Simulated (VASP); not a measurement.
# CsIn (Fm-3m) in VASP: single point with PBE

Aim: the single point of CsIn with PBE.

Program: VASP 6.6.1. These are calculated values, not measurements. Logs are shortened: lines on timing, memory, paths and dates and some standing lists are left out, and cuts for length are marked.

**1. The cell of the first run**

It takes space group Fm-3m (No. 225, cubic). Conventional cell: a = 8.134 Å, b = 8.134 Å, c = 8.134 Å, α = 90.00°, β = 90.00°, γ = 90.00°. Within 5.3 Å of Cs (site symmetry m-3m) lie 6 In at 4.07 Å. In (site symmetry m-3m) has 6 Cs at 4.07 Å within 5.3 Å.

**2. Single point, PBE (volume scaled by 1.050)**

INCAR

```
SYSTEM = CsIn
PREC = Accurate
ENCUT = 520
EDIFF = 1E-7
ISMEAR = 1
SIGMA = 0.2
LREAL = .False.
LASPH = .True.
NELM = 80
ALGO = Fast
ISIF = 2
LWAVE = .False.
LCHARG = .False.
GGA = PE
NBANDS = 18
```

KPOINTS

```
Automatic mesh
0
Gamma
  12 12 12
  0 0 0
```

POSCAR

```
CsIn
1.0
    0.0000000000      4.0670333913      4.0670333913
    4.0670333913      0.0000000000      4.0670333913
    4.0670333913      4.0670333913      0.0000000000
Cs In
1 1
Direct
    0.0000000000      0.0000000000      0.0000000000
    0.5000000000      0.5000000000      0.5000000000
```

Potentials or basis: VASP PAW PBE potentials, release 64 (Cs_sv, In_d).

Run with:

```sh
$ cat potpaw_PBE.64/Cs_sv/POTCAR potpaw_PBE.64/In_d/POTCAR > POTCAR
$ mpirun -np 1 vasp_std > vasp.out
```

OUTCAR:

```text
SYSTEM = CsIn
   PREC = Accurate
   ENCUT = 520
   EDIFF = 1E-7
   ISMEAR = 1
   LREAL = .False.
   LASPH = .True.
   NELM = 80
   ISIF = 2
   GGA = PE

 ion  position               nearest neighbor table
   1  0.000  0.000  0.000-
   2  0.500  0.500  0.500-

  LATTYP: Found a face centered cubic cell.
 ALAT       =     8.1340667826

  Lattice vectors:

 A1 = (   0.0000000000,   4.0670333913,   4.0670333913)
 A2 = (   4.0670333913,   0.0000000000,   4.0670333913)
 A3 = (   4.0670333913,   4.0670333913,   0.0000000000)

Analysis of symmetry for initial positions (statically):
=====================================================================
 Subroutine PRICEL returns:
 Original cell was already a primitive cell.

 Routine SETGRP: Setting up the symmetry group for a
 face centered cubic supercell.

 Subroutine GETGRP returns: Found 48 space group operations
 (whereof 48 operations were pure point group operations)
 out of a pool of 48 trial point group operations.

The static configuration has the point symmetry O_h .

Analysis of symmetry for dynamics (positions and initial velocities):
=====================================================================
 Subroutine PRICEL returns:
 Original cell was already a primitive cell.

 Routine SETGRP: Setting up the symmetry group for a
 face centered cubic supercell.

 Subroutine GETGRP returns: Found 48 space group operations
 (whereof 48 operations were pure point group operations)
 out of a pool of 48 trial point group operations.

The dynamic configuration has the point symmetry O_h .

 Subroutine INISYM returns: Found 48 space group operations
 (whereof 48 operations are pure point group operations),
 and found     1 'primitive' translations

----------------------------------------------------------------------------------------

                                     Primitive cell

  volume of cell :     134.5437

  direct lattice vectors                    reciprocal lattice vectors
     0.000000000  4.067033391  4.067033391    -0.122939733  0.122939733  0.122939733
     4.067033391  0.000000000  4.067033391     0.122939733 -0.122939733  0.122939733
     4.067033391  4.067033391  0.000000000     0.122939733  0.122939733 -0.122939733

  length of vectors
     5.751653781  5.751653781  5.751653781     0.212937864  0.212937864  0.212937864

  position of ions in fractional coordinates (direct lattice)
     0.000000000  0.000000000  0.000000000
     0.500000000  0.500000000  0.500000000

  ion indices of the primitive-cell ions
   primitive index   ion index
                 1           1
                 2           2

----------------------------------------------------------------------------------------

 KPOINTS: Automatic mesh

Automatic generation of k-mesh.
 Grid dimensions read from file:
 generate k-points for:   12   12   12

 Generating k-lattice:

  Cartesian coordinates                     Fractional coordinates (reciprocal lattice)
    -0.010244978  0.010244978  0.010244978     0.083333333  0.000000000  0.000000000
     0.010244978 -0.010244978  0.010244978     0.000000000  0.083333333  0.000000000
     0.010244978  0.010244978 -0.010244978     0.000000000  0.000000000  0.083333333

  Length of vectors
     0.017744822  0.017744822  0.017744822

  Shift w.r.t. Gamma in fractional coordinates (k-lattice)
     0.000000000  0.000000000  0.000000000

 Subroutine IBZKPT returns following result:
 ===========================================

 Found     72 irreducible k-points:

 Following reciprocal coordinates:
            Coordinates               Weight
  0.000000  0.000000  0.000000      1.000000
  0.083333  0.000000  0.000000      8.000000
  0.166667  0.000000  0.000000      8.000000
  0.250000  0.000000  0.000000      8.000000
  0.333333  0.000000  0.000000      8.000000
  0.416667  0.000000  0.000000      8.000000
[... 16 lines left out ...]
  0.500000  0.166667  0.000000     24.000000
 -0.416667  0.166667  0.000000     24.000000
 [... further k-points ...]
   k-points           NKPTS =     72   k-points in BZ     NKDIM =     72   number of bands    NBANDS=     18
   number of dos      NEDOS =    301   number of ions     NIONS =      2
   total plane-waves  NPLWV = 110592
   dimension x,y,z NGX =    48 NGY =   48 NGZ =   48
   dimension x,y,z NGXF=    96 NGYF=   96 NGZF=   96
   ions per type =               1   1
   NGX,Y,Z   is equivalent  to a cutoff of  13.87, 13.87, 13.87 a.u.
   NGXF,Y,Z  is equivalent  to a cutoff of  27.75, 27.75, 27.75 a.u.
 SYSTEM =  CsIn
   PREC   = accura    normal or accurate (medium, high low for compatibility)
   ISTART =      0    job   : 0-new  1-cont  2-samecut
   ICHARG =      2    charge: 1-file 2-atom 10-const
   ISPIN  =      1    spin polarized calculation?
   LNONCOLLINEAR =      F non collinear calculations
   LSORBIT =      F    spin-orbit coupling
   LASPH  =      T    aspherical Exc in radial PAW
   ENCUT  =  520.0 eV  38.22 Ry    6.18 a.u.  10.69 10.69 10.69*2*pi/ulx,y,z
   NELM   =     80;   NELMIN=  2; NELMDL= -5     # of ELM steps
   EDIFF  = 0.1E-06   stopping-criterion for ELM
   LREAL  =      F    real-space projection
   EDIFFG = 0.1E-05   stopping-criterion for IOM
   NSW    =      0    number of steps for IOM
   IBRION =     -1    ionic relax: 0-MD 1-quasi-New 2-CG
   NFREE  =      0    steps in history (QN), initial steepest desc. (CG)
   ISIF   =      2    stress and relaxation
   ISYM   =      2    0-nonsym 1-usesym 2-fastsym
   POTIM  = 0.5000    time-step for ionic-motion
   TEBEG  =    0.0;   TEEND  =   0.0 temperature during run
   PSTRESS=    0.0 pullay stress
   NELECT =      22.0000    total number of electrons
   NUPDOWN=      -1.0000    fix difference up-down
   EMIN   =  10.00;   EMAX   =-10.00  energy-range for DOS
   EFERMI =   0.00;   METHOD = LEGACY
   ISMEAR =     1;   SIGMA  =   0.20  broadening in eV -4-tet -1-fermi 0-gaus
   EFERMI_NEDOS =   21; number of points for ismear=-14 and -15
   IALGO  =     68    algorithm
   IMIX   =      4    mixing-type and parameters
     AMIX     =   0.40;   BMIX     =  1.00
     AMIX_MAG =   1.60;   BMIX_MAG =  1.00
  volume/ion in A,a.u.               =      67.27       453.97
  Fermi-wavevector in a.u.,A,eV,Ry     =   0.895216  1.691714 10.903876  0.801412
  Thomas-Fermi vector in A             =   2.017520
   LORBIT       =      0    0 simple, 1 ext, 2 COOP (PROOUT), +10 PAW based schemes
   GGA     = PE    functional components
   LHFCALC =     F    Hartree Fock is set to
   AEXX    =    0.0000 exact exchange contribution
   IVDW    =     0    specifies the selected vdW correction
   LEPSILON=     F    determine dielectric tensor
   LRPA    =     F    only Hartree local field effects (RPA)
 non-spin polarized calculation
 RMM-DIIS sequential band-by-band and
 Methfessel and Paxton  Order N= 1 SIGMA  =   0.20
  energy-cutoff  :      520.00
  volume of cell :      134.54
 maximum number of plane-waves:      3695
 NGX is ok and might be reduce to    48
   NGX = 21   NGY = 21   NGZ = 21

 number of electron      22.0000002 magnetization

 Free energy of the ion-electron system (eV)
  ---------------------------------------------------
  ext. energy  EPLUGINS =         0.00000000
  ---------------------------------------------------
  free energy    TOTEN  =        -2.68165642 eV

  energy without entropy =       -2.68976261  energy(sigma->0) =       -2.68435848

 E-fermi :   1.3558     XC(G=0):  -6.6529

 val. band max:        1.3296596296   @ k =  -0.4167   0.3333   0.0000
 cond. band min:       1.3636151818   @ k =  -0.2500   0.5000   0.2500
 fundamental gap:      0.0339555522
 Fermi energy:         1.3558081457

 k-point     1 :       0.0000    0.0000    0.0000
  band No.  band energies     occupation
      1     -21.4923      2.00000
      2     -13.8118      2.00000
      3     -13.8118      2.00000
      4     -13.8013      2.00000
      5     -13.8013      2.00000
      6     -13.8013      2.00000
[... 10 lines left out ...]
     17       4.0854     -0.00000
     18       4.8540     -0.00000

 k-point     2 :       0.0833    0.0000    0.0000
  band No.  band energies     occupation
      1     -21.4920      2.00000
      2     -13.8119      2.00000
      3     -13.8119      2.00000
      4     -13.8013      2.00000
      5     -13.8013      2.00000
      6     -13.8013      2.00000
[... 10 lines left out ...]
     17       4.2461     -0.00000
     18       5.0219     -0.00000

 k-point     3 :       0.1667    0.0000    0.0000
  band No.  band energies     occupation
      1     -21.4914      2.00000
      2     -13.8121      2.00000
      3     -13.8121      2.00000
      4     -13.8012      2.00000
      5     -13.8011      2.00000
      6     -13.8011      2.00000
[... 10 lines left out ...]
     17       4.8939     -0.00000
     18       5.4623      0.00000

 k-point     4 :       0.2500    0.0000    0.0000
  band No.  band energies     occupation
      1     -21.4905      2.00000
      2     -13.8124      2.00000
      3     -13.8124      2.00000
      4     -13.8012      2.00000
      5     -13.8009      2.00000
      6     -13.8009      2.00000
[... 10 lines left out ...]
     17       5.5883      0.00000
     18       6.0514      0.00000

 k-point     5 :       0.3333    0.0000    0.0000
  band No.  band energies     occupation
      1     -21.4896      2.00000
      2     -13.8126      2.00000
      3     -13.8126      2.00000
      4     -13.8011      2.00000
      5     -13.8006      2.00000
      6     -13.8006      2.00000
[... 10 lines left out ...]
     17       5.9500      0.00000
     18       6.6460      0.00000

 k-point     6 :       0.4167    0.0000    0.0000
  band No.  band energies     occupation
      1     -21.4890      2.00000
      2     -13.8129      2.00000
      3     -13.8129      2.00000
      4     -13.8011      2.00000
      5     -13.8005      2.00000
      6     -13.8005      2.00000
[... 307 lines left out ...]
 k-point    21 :       0.3333    0.1667    0.0000
  band No.  band energies     occupation
      1     -21.4897      2.00000
      2     -13.8126      2.00000
      3     -13.8118      2.00000
      4     -13.8014      2.00000
      5     -13.8005      2.00000
      6     -13.8005      2.00000
[... 10 lines left out ...]
     17       5.7053      0.00000
     18       5.8599      0.00000

 k-point    22 :       0.4167    0.1667    0.0000
  band No.  band energies     occupation
      1     -21.4889      2.00000
      2     -13.8125      2.00000
      3     -13.8121      2.00000
      4     -13.8012      2.00000
      5     -13.8004      2.00000
      6     -13.8003      2.00000
[... 10 lines left out ...]
     17       5.9072      0.00000
     18       6.2686      0.00000

 k-point    23 :       0.5000    0.1667    0.0000
  band No.  band energies     occupation
      1     -21.4885      2.00000
      2     -13.8125      2.00000
      3     -13.8124      2.00000
      4     -13.8010      2.00000
      5     -13.8004      2.00000
      6     -13.8002      2.00000
[... 10 lines left out ...]
     17       5.8590      0.00000
     18       6.4943      0.00000

 k-point    24 :      -0.4167    0.1667    0.0000
  band No.  band energies     occupation
      1     -21.4884      2.00000
      2     -13.8127      2.00000
      3     -13.8123      2.00000
      4     -13.8009      2.00000
      5     -13.8005      2.00000
      6     -13.8003      2.00000
[... 10 lines left out ...]
     17       6.0042      0.00000
     18       6.5300      0.00000

 [... further k-points ...]
[... 5 lines left out ...]
  --------------------------------------------------------------------------------------
  -------------------------------------------------------------------------------------
  Total       -0.2177449     -0.2177449     -0.2177449      0.0000000      0.0000000     -0.0000000
  in kB       -2.5929571     -2.5929571     -2.5929571      0.0000000      0.0000000     -0.0000000
  external PRESSURE =      -2.5929571 kB  Pullay stress =       0.0000000 kB

 VOLUME and BASIS-vectors are now :
 -----------------------------------------------------------------------------
  energy-cutoff  :      520.00
  volume of cell :      134.54
      direct lattice vectors                 reciprocal lattice vectors
     0.000000000  4.067033391  4.067033391    -0.122939733  0.122939733  0.122939733
     4.067033391  0.000000000  4.067033391     0.122939733 -0.122939733  0.122939733
     4.067033391  4.067033391  0.000000000     0.122939733  0.122939733 -0.122939733

 POSITION                                       TOTAL-FORCE (eV/Angst)
 -----------------------------------------------------------------------------------
      0.00000      0.00000      0.00000        -0.000000     -0.000000     -0.000000
      4.06703      4.06703      4.06703         0.000000      0.000000      0.000000
 -----------------------------------------------------------------------------------
    total drift:                               -0.000000     -0.000000     -0.000000

  FREE ENERGIE OF THE ION-ELECTRON SYSTEM (eV)
  ---------------------------------------------------
  free  energy   TOTEN  =        -2.6816564171 eV

  energy  without entropy=       -2.6897626060  energy(sigma->0) =       -2.68435848
```

Run time: 4.7 min. Hardware: 1 thread of Intel Xeon 6975P-C (Granite Rapids), shared host; peak memory 0.43 GiB.

What came out:

```
Free energy            : -2.6817 eV
Pressure               : -0.3 GPa
Band gap on the k mesh : zero (band 11 reaches 2.72 eV, above the bottom of band 12 at 1.24 eV)
```

Caveat: spin-orbit coupling is left out, which moves the levels of the heavy elements.
